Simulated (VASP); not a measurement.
# SrPtS3 (Pm-3m) in VASP: single point with PBEsol

Aim: the single point of SrPtS3 with PBEsol.

All numbers are computed with VASP 6.6.1; they aren't measurements. Logs are shortened: lines on timing, memory, paths and dates and some standing lists are left out, and cuts for length are marked.

**1. The cell of the first run**

The structure is cubic, space group Pm-3m (No. 221). Conventional cell: a = 4.736 Å, b = 4.736 Å, c = 4.736 Å, α = 90.00°, β = 90.00°, γ = 90.00°. Within 4.4 Å of Sr (site symmetry m-3m) lie 12 S at 3.35 Å and 8 Pt at 4.10 Å. Within 3.1 Å of Pt (site symmetry m-3m) lie 6 S at 2.37 Å. S (site symmetry 4/mmm) has 2 Pt at 2.37 Å within 3.1 Å.

**2. Single point, PBEsol**

INCAR

```
ALGO = Normal
EDIFF = 1E-6
ENCUT = 520
GGA = PS
ISIF = 2
ISMEAR = 0
LASPH = True
LCHARG = True
LELF = True
LREAL = False
LVHAR = True
LWAVE = False
NBANDS = 27
NELM = 80
PREC = Accurate
SIGMA = 0.08
```

KPOINTS

```
k-points
0
Gamma
  6 6 6
```

POSCAR

```
SrPtS3
1.0
    0.0000000000     -4.7361042500      0.0000000000
    0.0000000000      0.0000000000      4.7361042500
   -4.7361042500      0.0000000000      0.0000000000
Sr Pt S
1 1 3
Direct
    0.0000000000      0.0000000000      0.0000000000
    0.5000000000      0.5000000000      0.5000000000
    0.5000000000      0.5000000000      0.0000000000
    0.5000000000      0.0000000000      0.5000000000
    0.0000000000      0.5000000000      0.5000000000
```

Potentials or basis: VASP PAW PBE potentials, release 64 (Sr_sv, Pt, S).

Launch:

```
> cat potpaw_PBE.64/Sr_sv/POTCAR potpaw_PBE.64/Pt/POTCAR potpaw_PBE.64/S/POTCAR > POTCAR
> mpirun -np 1 vasp_std > vasp.out
```

OUTCAR:

```text
EDIFF = 1E-6
   ENCUT = 520
   GGA = PS
   ISIF = 2
   ISMEAR = 0
   LASPH = True
   LREAL = False
   NELM = 80
   PREC = Accurate

 ion  position               nearest neighbor table
   1  0.000  0.000  0.000-   3 3.35   4 3.35   5 3.35   4 3.35   5 3.35   3 3.35   5 3.35   5 3.35
                             3 3.35   4 3.35   4 3.35   3 3.35   2 4.10   2 4.10   2 4.10   2 4.10
   2  0.500  0.500  0.500-   3 2.37   4 2.37   5 2.37   3 2.37   4 2.37   5 2.37   1 4.10   1 4.10
                             1 4.10   1 4.10   1 4.10   1 4.10   1 4.10   1 4.10
   3  0.500  0.500  0.000-   2 2.37   2 2.37   1 3.35   1 3.35   1 3.35   1 3.35
   4  0.500  0.000  0.500-   2 2.37   2 2.37   1 3.35   1 3.35   1 3.35   1 3.35
   5  0.000  0.500  0.500-   2 2.37   2 2.37   1 3.35   1 3.35   1 3.35   1 3.35

  LATTYP: Found a simple cubic cell.
 ALAT       =     4.7361042500

  Lattice vectors:

 A1 = (   0.0000000000,  -4.7361042500,   0.0000000000)
 A2 = (   0.0000000000,   0.0000000000,   4.7361042500)
 A3 = (  -4.7361042500,   0.0000000000,   0.0000000000)

Analysis of symmetry for initial positions (statically):
=====================================================================
 Subroutine PRICEL returns:
 Original cell was already a primitive cell.

 Routine SETGRP: Setting up the symmetry group for a
 simple cubic supercell.

 Subroutine GETGRP returns: Found 48 space group operations
 (whereof 48 operations were pure point group operations)
 out of a pool of 48 trial point group operations.

The static configuration has the point symmetry O_h .

Analysis of symmetry for dynamics (positions and initial velocities):
=====================================================================
 Subroutine PRICEL returns:
 Original cell was already a primitive cell.

 Routine SETGRP: Setting up the symmetry group for a
 simple cubic supercell.

 Subroutine GETGRP returns: Found 48 space group operations
 (whereof 48 operations were pure point group operations)
 out of a pool of 48 trial point group operations.

The dynamic configuration has the point symmetry O_h .

 Subroutine INISYM returns: Found 48 space group operations
 (whereof 48 operations are pure point group operations),
 and found     1 'primitive' translations

----------------------------------------------------------------------------------------

                                     Primitive cell

  volume of cell :     106.2341

  direct lattice vectors                    reciprocal lattice vectors
     0.000000000 -4.736104250  0.000000000     0.000000000 -0.211144001  0.000000000
     0.000000000  0.000000000  4.736104250     0.000000000  0.000000000  0.211144001
    -4.736104250  0.000000000  0.000000000    -0.211144001  0.000000000  0.000000000

  length of vectors
     4.736104250  4.736104250  4.736104250     0.211144001  0.211144001  0.211144001

  position of ions in fractional coordinates (direct lattice)
     0.000000000  0.000000000  0.000000000
     0.500000000  0.500000000  0.500000000
     0.500000000  0.500000000  0.000000000
     0.500000000  0.000000000  0.500000000
     0.000000000  0.500000000  0.500000000

  ion indices of the primitive-cell ions
   primitive index   ion index
                 1           1
                 2           2
                 3           3
                 4           4
                 5           5

----------------------------------------------------------------------------------------

 KPOINTS: k-points

Automatic generation of k-mesh.
 Grid dimensions read from file:
 generate k-points for:    6    6    6

 Generating k-lattice:

  Cartesian coordinates                     Fractional coordinates (reciprocal lattice)
     0.000000000 -0.035190667  0.000000000     0.166666667  0.000000000  0.000000000
     0.000000000  0.000000000  0.035190667     0.000000000  0.166666667  0.000000000
    -0.035190667  0.000000000  0.000000000     0.000000000  0.000000000  0.166666667

  Length of vectors
     0.035190667  0.035190667  0.035190667

  Shift w.r.t. Gamma in fractional coordinates (k-lattice)
     0.000000000  0.000000000  0.000000000

 Subroutine IBZKPT returns following result:
 ===========================================

 Found     20 irreducible k-points:

 Following reciprocal coordinates:
            Coordinates               Weight
  0.000000  0.000000  0.000000      1.000000
  0.166667  0.000000  0.000000      6.000000
  0.333333  0.000000  0.000000      6.000000
  0.500000  0.000000  0.000000      3.000000
  0.166667  0.166667  0.000000     12.000000
  0.333333  0.166667  0.000000     24.000000
[... 12 lines left out ...]
  0.500000  0.500000  0.333333      6.000000
  0.500000  0.500000  0.500000      1.000000
   k-points           NKPTS =     20   k-points in BZ     NKDIM =     20   number of bands    NBANDS=     27
   number of dos      NEDOS =    301   number of ions     NIONS =      5
   total plane-waves  NPLWV =  46656
   dimension x,y,z NGX =    36 NGY =   36 NGZ =   36
   dimension x,y,z NGXF=    72 NGYF=   72 NGZF=   72
   ions per type =               1   1   3
   NGX,Y,Z   is equivalent  to a cutoff of  12.64, 12.64, 12.64 a.u.
   NGXF,Y,Z  is equivalent  to a cutoff of  25.27, 25.27, 25.27 a.u.
 SYSTEM =  unknown system
   PREC   = accura    normal or accurate (medium, high low for compatibility)
   ISTART =      0    job   : 0-new  1-cont  2-samecut
   ICHARG =      2    charge: 1-file 2-atom 10-const
   ISPIN  =      1    spin polarized calculation?
   LNONCOLLINEAR =      F non collinear calculations
   LSORBIT =      F    spin-orbit coupling
   LASPH  =      T    aspherical Exc in radial PAW
   ENCUT  =  520.0 eV  38.22 Ry    6.18 a.u.   8.81  8.81  8.81*2*pi/ulx,y,z
   NELM   =     80;   NELMIN=  2; NELMDL= -5     # of ELM steps
   EDIFF  = 0.1E-05   stopping-criterion for ELM
   LREAL  =      F    real-space projection
   EDIFFG = 0.1E-04   stopping-criterion for IOM
   NSW    =      0    number of steps for IOM
   IBRION =     -1    ionic relax: 0-MD 1-quasi-New 2-CG
   NFREE  =      0    steps in history (QN), initial steepest desc. (CG)
   ISIF   =      2    stress and relaxation
   ISYM   =      2    0-nonsym 1-usesym 2-fastsym
   POTIM  = 0.5000    time-step for ionic-motion
   TEBEG  =    0.0;   TEEND  =   0.0 temperature during run
   PSTRESS=    0.0 pullay stress
   NELECT =      38.0000    total number of electrons
   NUPDOWN=      -1.0000    fix difference up-down
   EMIN   =  10.00;   EMAX   =-10.00  energy-range for DOS
   EFERMI =   0.00;   METHOD = LEGACY
   ISMEAR =     0;   SIGMA  =   0.08  broadening in eV -4-tet -1-fermi 0-gaus
   EFERMI_NEDOS =   21; number of points for ismear=-14 and -15
   IALGO  =     38    algorithm
   IMIX   =      4    mixing-type and parameters
     AMIX     =   0.40;   BMIX     =  1.00
     AMIX_MAG =   1.60;   BMIX_MAG =  1.00
  volume/ion in A,a.u.               =      21.25       143.38
  Fermi-wavevector in a.u.,A,eV,Ry     =   1.162112  2.196074 18.374737  1.350505
  Thomas-Fermi vector in A             =   2.298677
   LORBIT       =      0    0 simple, 1 ext, 2 COOP (PROOUT), +10 PAW based schemes
   GGA     = PS    functional components
   LHFCALC =     F    Hartree Fock is set to
   AEXX    =    0.0000 exact exchange contribution
   IVDW    =     0    specifies the selected vdW correction
   LEPSILON=     F    determine dielectric tensor
   LRPA    =     F    only Hartree local field effects (RPA)
 non-spin polarized calculation
 Gauss-broadening in eV      SIGMA  =   0.08
  energy-cutoff  :      520.00
  volume of cell :      106.23
 maximum number of plane-waves:      2897
 NGX is ok and might be reduce to    36
   NGX = 17   NGY = 17   NGZ = 17

 number of electron      38.0000012 magnetization

 Free energy of the ion-electron system (eV)
  ---------------------------------------------------
  ext. energy  EPLUGINS =         0.00000000
  ---------------------------------------------------
  free energy    TOTEN  =       -25.31934798 eV

  energy without entropy =      -25.30401334  energy(sigma->0) =      -25.31168066

 E-fermi :   4.6029     XC(G=0): -10.2218

 val. band max:        4.5883829730   @ k =   0.5000   0.1667   0.0000
 cond. band min:       4.6375077269   @ k =   0.5000   0.3333   0.0000
 fundamental gap:      0.0491247539
 Fermi energy:         4.6029400966

 k-point     1 :       0.0000    0.0000    0.0000
  band No.  band energies     occupation
      1     -29.8985      2.00000
      2     -11.8847      2.00000
      3     -11.8847      2.00000
      4     -11.8847      2.00000
      5      -9.1323      2.00000
      6      -7.3961      2.00000
[... 19 lines left out ...]
     26       9.3290      0.00000
     27       9.3290      0.00000

 k-point     2 :       0.1667    0.0000    0.0000
  band No.  band energies     occupation
      1     -29.8982      2.00000
      2     -11.9136      2.00000
      3     -11.8830      2.00000
      4     -11.8830      2.00000
      5      -8.9944      2.00000
      6      -7.3875      2.00000
[... 19 lines left out ...]
     26       9.6876      0.00000
     27       9.6877      0.00000

 k-point     3 :       0.3333    0.0000    0.0000
  band No.  band energies     occupation
      1     -29.8975      2.00000
      2     -11.9688      2.00000
      3     -11.8795      2.00000
      4     -11.8795      2.00000
      5      -8.6737      2.00000
      6      -7.4046      2.00000
[... 19 lines left out ...]
     26      10.6232      0.00000
     27      10.6232      0.00000

 k-point     4 :       0.5000    0.0000    0.0000
  band No.  band energies     occupation
      1     -29.8971      2.00000
      2     -11.9952      2.00000
      3     -11.8778      2.00000
      4     -11.8778      2.00000
      5      -8.4741      2.00000
      6      -7.4464      2.00000
[... 19 lines left out ...]
     26      11.4259      0.00000
     27      11.4260      0.00000

 k-point     5 :       0.1667    0.1667    0.0000
  band No.  band energies     occupation
      1     -29.8978      2.00000
      2     -11.9170      2.00000
      3     -11.9014      2.00000
      4     -11.8813      2.00000
      5      -8.8637      2.00000
      6      -7.3817      2.00000
[... 19 lines left out ...]
     26       9.7818      0.00000
     27      10.0626      0.00000

 k-point     6 :       0.3333    0.1667    0.0000
  band No.  band energies     occupation
      1     -29.8971      2.00000
      2     -11.9606      2.00000
      3     -11.8997      2.00000
      4     -11.8778      2.00000
      5      -8.5603      2.00000
      6      -7.3828      2.00000
[... 324 lines left out ...]
      1     -29.8955      2.00000
      2     -11.9319      2.00000
      3     -11.9174      2.00000
      4     -11.9174      2.00000
      5      -7.8808      2.00000
      6      -7.3316      2.00000
[... 19 lines left out ...]
     26      10.9469      0.00000
     27      10.9950      0.00000

 k-point    18 :       0.5000    0.3333    0.3333
  band No.  band energies     occupation
      1     -29.8952      2.00000
      2     -11.9380      2.00000
      3     -11.9198      2.00000
      4     -11.9117      2.00000
      5      -7.7109      2.00000
      6      -7.3373      2.00000
[... 19 lines left out ...]
     26      10.5199      0.00000
     27      10.9791      0.00000

 k-point    19 :       0.5000    0.5000    0.3333
  band No.  band energies     occupation
      1     -29.8949      2.00000
      2     -11.9300      2.00000
      3     -11.9300      2.00000
      4     -11.9100      2.00000
      5      -7.5471      2.00000
      6      -7.3146      2.00000
[... 19 lines left out ...]
     26      10.5340      0.00000
     27      10.7983      0.00000

 k-point    20 :       0.5000    0.5000    0.5000
  band No.  band energies     occupation
      1     -29.8946      2.00000
      2     -11.9230      2.00000
      3     -11.9230      2.00000
      4     -11.9230      2.00000
      5      -7.3253      2.00000
      6      -7.3253      2.00000
[... 19 lines left out ...]
     26      10.6248      0.00000
     27      10.6248      0.00000

------------------------ aborting loop because EDIFF is reached ----------------------------------------

  FORCE on cell =-STRESS in cart. coord.  units (eV):
  Direction    XX          YY          ZZ          XY          YZ          ZX
  --------------------------------------------------------------------------------------
  -------------------------------------------------------------------------------------
  Total        0.0708306      0.0708306      0.0708306     -0.0000000      0.0000000     -0.0000000
  in kB        1.0682380      1.0682380      1.0682380     -0.0000000      0.0000000     -0.0000000
  external PRESSURE =       1.0682380 kB  Pullay stress =       0.0000000 kB

 VOLUME and BASIS-vectors are now :
 -----------------------------------------------------------------------------
  energy-cutoff  :      520.00
  volume of cell :      106.23
      direct lattice vectors                 reciprocal lattice vectors
     0.000000000 -4.736104250  0.000000000     0.000000000 -0.211144001  0.000000000
     0.000000000  0.000000000  4.736104250     0.000000000  0.000000000  0.211144001
    -4.736104250  0.000000000  0.000000000    -0.211144001  0.000000000  0.000000000

 POSITION                                       TOTAL-FORCE (eV/Angst)
 -----------------------------------------------------------------------------------
      0.00000      0.00000      0.00000         0.000000      0.000000      0.000000
     -2.36805     -2.36805      2.36805         0.000000      0.000000      0.000000
      0.00000     -2.36805      2.36805         0.000000      0.000000      0.000000
     -2.36805     -2.36805      0.00000         0.000000      0.000000      0.000000
     -2.36805      0.00000      2.36805         0.000000      0.000000      0.000000
 -----------------------------------------------------------------------------------
    total drift:                               -0.000000     -0.000000      0.000000

  FREE ENERGIE OF THE ION-ELECTRON SYSTEM (eV)
  ---------------------------------------------------
  free  energy   TOTEN  =       -25.3193479840 eV

  energy  without entropy=      -25.3040133448  energy(sigma->0) =      -25.31168066
```

It took 40 s on 1 thread of Intel Xeon Platinum 8375C at 2.90GHz (Ice Lake), shared host; peak memory 0.23 GiB.

Results:

| Item | Value |
| --- | --- |
| Free energy | -25.3193 eV |
| Pressure | 0.1 GPa |
| Band gap on the k mesh | zero (bands 19 and 20 overlap by 0.78 eV) |

Caveat: the PAW data sets were made with another functional, which shifts forces and pressure a little; spin-orbit coupling is left out, which moves the levels of the heavy elements.
